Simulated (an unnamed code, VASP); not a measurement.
# HfGe: VASP beside the unnamed code, part 2 of 2

Aim: how closely do two programs agree when they are given the same cell, functional and k mesh? The cell is generated by rule, not measured, and may not be a known phase. The cell is taken from a series of runs on this material, whose earlier steps may have relaxed, scaled, displaced or heated it; both programs get it as it stands.

VASP 6.6.1 and the unnamed code.

So far. Step 2 (unnamed code: single point, PBEsol, pair 1): The run ends at a pressure of 0.00 GPa. Step 5 (VASP: single point, PBEsol, pair 2): The run ends at a pressure of -0.29 GPa, with forces up to 0.0033 eV/Å.

The structure was built from a prototype and need not be the compound's stable phase.

**6. The unnamed code: single point, PBEsol, pair 2**

Level of this step: the unnamed code beside VASP: Kohn-Sham DFT, plane waves, PBEsol (unnamed code).

The same cell, functional, mesh and smearing now go to the unnamed code, which takes its cutoff from its data sets.

The cell is taken from a series of runs on this material, whose earlier steps may have relaxed, scaled, displaced or heated it; both programs get it as it stands.

Contents of input.yaml:

```yaml
crystal:
  lattice:
    - [0.0, 3.0106617455, 3.0106617455]
    - [-6.0213234911, 0.0, 0.0]
    - [0.0, -6.0213234911, 6.0213234911]
  atoms:
    - { symbol: Hf, position: [0.0, 1.0, 1.0] }
    - { symbol: Hf, position: [0.0, 0.0, 0.5] }
    - { symbol: Hf, position: [0.5085064169, 0.5, 0.25] }
    - { symbol: Hf, position: [0.4914935831, 0.5, 0.75] }
    - { symbol: Ge, position: [0.5, 0.75, 0.0] }
    - { symbol: Ge, position: [0.5, 0.75, 0.5] }
    - { symbol: Ge, position: [0.0093947024, 0.25, 0.25] }
    - { symbol: Ge, position: [-0.0093947024, 0.25, 0.75] }
kpoints:
  mp_grid: { grid: [8, 6, 4] }
hamiltonian:
  xc: pbesol
scf:
  occupations: { method: gaussian, width: 0.01 }
output:
  forces: true
  stress: true
  eigenvalues: true
```

Run with:

```sh
$ dft run input.yaml --threads 4 --pin off --max-ram 7168MiB --backend cpu --events-out ev --progress --plain --runs-dir out
```

Numbers of over 12 decimals in the logs are rounded to 6 here.

Output:

```text
[...]
Crystal: 8 atoms, lattice volume = 218.311 Å³
Basis set: ecut = 420 eV, 4287 PW (Γ), exchange–correlation on 60×90×120 points (8 copies of the dense FFT grid, shifted against one another)
Bands: 96, of which v1, the nominal top of the filled ones, is band 80 counted from 1 (79 counted from 0)
Symmetry: 4 space group operations
[...]
k-points: 60 of 192 (time reversal used)
[...]
k-point 0: bands = [... 76 lower, 9.5598, 9.5602, 10.2881, 10.2885, 10.3661, 11.6842, 11.6933, 11.9892, ... 9 higher]
  k-point 1: bands = [... 76 lower, 9.3611, 9.7568, 9.7841, 10.1942, 10.4350, 11.1696, 11.6023, 11.9452, ... 9 higher]
  k-point 2: bands = [... 76 lower, 9.1658, 9.1658, 9.9841, 9.9841, 10.6417, 10.6417, 11.7254, 11.7254, ... 9 higher]
  k-point 59: bands = [... 76 lower, 9.6623, 9.6623, 9.6659, 9.6659, 11.3287, 11.3287, 11.3494, 11.3494, ... 9 higher]
[key lines of the parts left out:]
SCF converged after 9 iterations
Free energy (F): -79402.751673 eV
Fermi energy:    10.328824 eV
P = ⅓ Tr σ = -0.0105 GPa (-0.105 kbar)
```

Wall time 28 s (4 threads of Intel Xeon 6975P-C (Granite Rapids), shared host).

The run ends at a pressure of -0.01 GPa, with forces up to 0.0047 eV/Å.

**7. Side by side**

What differs besides the data sets and the points named for the pairs above, as far as they apply: the data sets hold 160 valence electrons in the unnamed code (on its default PAW (the set named soft_2) files) and 96 in VASP. Total energies have different zeros and are not compared.

Compared:

```csv
quantity,unnamed code,VASP,difference
pressure (GPa),-0.01,-0.29,+0.28
gap on the k mesh (eV),0.072,0.076,-0.004
```

A gap on the mesh is an upper bound, since the band edges may lie between its points; neither run holds spin-orbit coupling, which can move the band edges of a compound of Hf.

**8. VASP: single point, PBEsol, pair 3**

With cell and atoms fixed, the geometry can't cause a difference; cores, projectors, grids and the points listed under the comparison can.

Contents of INCAR:

```
SYSTEM = HfGe
PREC = Accurate
ENCUT = 500
EDIFF = 1E-06
NELM = 120
ISMEAR = 0
SIGMA = 0.01
LREAL = .FALSE.
ALGO = Normal
GGA = PS
NBANDS = 59
LASPH = .TRUE.
LORBIT = 11
LWAVE = .FALSE.
LCHARG = .FALSE.
ISIF = 2
GGA_COMPAT = .FALSE.
KPAR = 2
```

Contents of POSCAR:

```
HfGe
1.0
    0.0000000000      3.0106617455      3.0106617455
   -6.0213234911      0.0000000000      0.0000000000
    0.0000000000     -6.0213234911      6.0213234911
Hf Ge
4 4
Direct
    0.0000000000      0.0000000000      0.0000000000
    0.0000000000      0.0000000000      0.5000000000
    0.5170128337      0.5000000000      0.2500000000
    0.4829871663      0.5000000000      0.7500000000
    0.5000000000      0.7500000000      0.0000000000
    0.5000000000      0.7500000000      0.5000000000
    0.0187894049      0.2500000000      0.2500000000
    0.9812105951      0.2500000000      0.7500000000
```

Contents of KPOINTS:

```
Automatic mesh
0
Gamma
8 6 4
0 0 0
```

Potentials, in the order of the species: Hf_pv and Ge_d (PBE family, release 64).

Run with:

```sh
$ mpirun -np 2 vasp_std
```

Output:

```text
[... set-up lines as in an earlier step ...]
 entering main loop
       N       E                     dE             d eps       ncg     rms          rms(c)
DAV:   1     0.106157772954E+04    0.10616E+04   -0.44809E+04  9245   0.317E+03
DAV:   2     0.135494366256E+03   -0.92608E+03   -0.89181E+03  7080   0.927E+02
DAV:   3    -0.483673405345E+02   -0.18386E+03   -0.17562E+03  7836   0.223E+02
DAV:   4    -0.639949839786E+02   -0.15628E+02   -0.15246E+02  8800   0.664E+01
[...]
DAV:  13    -0.584571376551E+02    0.72556E-05   -0.88918E-05  9037   0.101E-01    0.144E-02
DAV:  14    -0.584571373684E+02    0.28667E-06   -0.16343E-05  8684   0.406E-02    0.600E-03
DAV:  15    -0.584571371639E+02    0.20452E-06   -0.20688E-06  5820   0.196E-02
   1 F= -.58457137E+02 E0= -.58457137E+02  d E =-.198337E-08
```

OUTCAR, selected parts (step 8):

```text
  Total       -0.4214675     -0.4585713     -0.4585713      0.0000000      0.0480207      0.0000000
  in kB       -3.0931341     -3.3654381     -3.3654381      0.0000000      0.3524225      0.0000000
  external PRESSURE =      -3.2746701 kB  Pullay stress =       0.0000000 kB

 POSITION                                       TOTAL-FORCE (eV/Angst)
 -----------------------------------------------------------------------------------
      0.00000      0.00000      0.00000        -0.010408      0.000000      0.000000
      0.00000     -3.01066      3.01066        -0.010408     -0.000000     -0.000000
     -3.01066      0.05122      3.06188        -0.007842      0.003708      0.003708
     -3.01066     -3.06188      5.97010        -0.007842     -0.003708     -0.003708
     -4.51599      1.50533      1.50533         0.007125      0.000000      0.000000
     -4.51599     -1.50533      4.51599         0.007125      0.000000      0.000000
     -1.50533     -1.44876      1.56190         0.011125      0.002807      0.002807
     -1.50533     -1.56190      7.47009         0.011125     -0.002807     -0.002807
 -----------------------------------------------------------------------------------
    total drift:                                0.000001      0.000000     -0.000000

  FREE ENERGIE OF THE ION-ELECTRON SYSTEM (eV)
  ---------------------------------------------------
  free  energy   TOTEN  =       -58.4571371639 eV

  energy  without entropy=      -58.4571371619  energy(sigma->0) =      -58.45713716

[... 2 parts as in an earlier step ...]

[... 1 further part left out ...]
[key lines of the parts left out:]
E-fermi :   2.7075
```

The run ends at a pressure of -0.33 GPa, with forces up to 0.012 eV/Å.

**9. The unnamed code: single point, PBEsol, pair 3**

The same cell, functional, mesh and smearing now go to the unnamed code, which takes its cutoff from its data sets.

The cell is taken from a series of runs on this material, whose earlier steps may have relaxed, scaled, displaced or heated it; both programs get it as it stands.

input.yaml, the sections that differ from step 6:

```yaml
crystal:
  lattice:
    - [0.0, 3.0106617455, 3.0106617455]
    - [-6.0213234911, 0.0, 0.0]
    - [0.0, -6.0213234911, 6.0213234911]
  atoms:
    - { symbol: Hf, position: [0.0, 1.0, 1.0] }
    - { symbol: Hf, position: [0.0, 0.0, 0.5] }
    - { symbol: Hf, position: [0.5170128337, 0.5, 0.25] }
    - { symbol: Hf, position: [0.4829871663, 0.5, 0.75] }
    - { symbol: Ge, position: [0.5, 0.75, 0.0] }
    - { symbol: Ge, position: [0.5, 0.75, 0.5] }
    - { symbol: Ge, position: [0.0187894049, 0.25, 0.25] }
    - { symbol: Ge, position: [-0.0187894049, 0.25, 0.75] }
# kpoints, hamiltonian, scf, output: as in step 6
```

Run with:

```sh
$ dft run input.yaml --threads 4 --pin off --max-ram 7168MiB --backend cpu --events-out ev --progress --plain --runs-dir out
```

Output:

```text
[...]
Crystal: 8 atoms, lattice volume = 218.311 Å³
Basis set: ecut = 420 eV, 4287 PW (Γ), exchange–correlation on 60×90×120 points (8 copies of the dense FFT grid, shifted against one another)
Bands: 96, of which v1, the nominal top of the filled ones, is band 80 counted from 1 (79 counted from 0)
Symmetry: 4 space group operations
[...]
k-points: 60 of 192 (time reversal used)
[...]
k-point 0: bands = [... 76 lower, 9.5607, 9.5622, 10.2851, 10.2870, 10.3694, 11.6677, 11.7031, 11.9951, ... 9 higher]
  k-point 1: bands = [... 76 lower, 9.3619, 9.7499, 9.7937, 10.1932, 10.4394, 11.1747, 11.6012, 11.9325, ... 9 higher]
  k-point 2: bands = [... 76 lower, 9.1688, 9.1688, 9.9870, 9.9870, 10.6472, 10.6472, 11.7184, 11.7184, ... 9 higher]
  k-point 59: bands = [... 76 lower, 9.6650, 9.6650, 9.6721, 9.6721, 11.3169, 11.3169, 11.3582, 11.3582, ... 9 higher]
[key lines of the parts left out:]
SCF converged after 9 iterations
Free energy (F): -79402.752320 eV
Fermi energy:    10.334444 eV
P = ⅓ Tr σ = -0.0451 GPa (-0.451 kbar)
```

Wall time 29 s (4 threads of Intel Xeon 6975P-C (Granite Rapids), shared host).

The run ends at a pressure of -0.05 GPa, with forces up to 0.012 eV/Å.

**10. Side by side**

What differs besides the data sets and the points named for the pairs above, as far as they apply: the data sets hold 160 valence electrons in the unnamed code (on its default PAW (the set named soft_2) files) and 96 in VASP. Total energies have different zeros and are not compared.

The two programs side by side:

| quantity | unnamed code | VASP | difference |
| --- | --- | --- | --- |
| pressure (GPa) | -0.05 | -0.33 | +0.28 |
| gap on the k mesh (eV) | 0.060 | 0.064 | -0.004 |

The largest component of a force difference here is 2 meV/Å. A gap on the mesh is an upper bound, since the band edges may lie between its points; neither run holds spin-orbit coupling, which can move the band edges of a compound of Hf.

**11. Results**

```json
{
  "difference in gap on the k mesh (single point, PBEsol, pair 1)": "-0.0042 eV",
  "difference in gap on the k mesh (single point, PBEsol, pair 2)": "-0.0042 eV",
  "difference in gap on the k mesh (single point, PBEsol, pair 3)": "-0.0043 eV"
}
```

The difference in gap on the k mesh is -0.0043 eV (single point, PBEsol, pair 3), within the 0.08 eV picked in this series as the mark of a large difference. The data sets hold unlike numbers of valence electrons (160 in the unnamed code and 96 in VASP), so part of the differences may come from the potentials. 2 further pairs of this series are not shown here. Such differences can come from data sets, numerical settings and the points named under the comparisons, not from the functional's error against experiment.

[Lines on the potential files, build, host, timing and source positions are cut from VASP's logs without a mark.]

[Logs are printed without paths, hosts, clocks, repeated set-up lines and the standing remarks that a program may print on its own settings, such as how far it seeks lower states.]

[Hosts, paths, dates, database ids (printed as entryN), source tags and the programs' standing remarks are cut or masked in the printed files.]

[VASP runs that did not converge can be left out without a line of their own.]
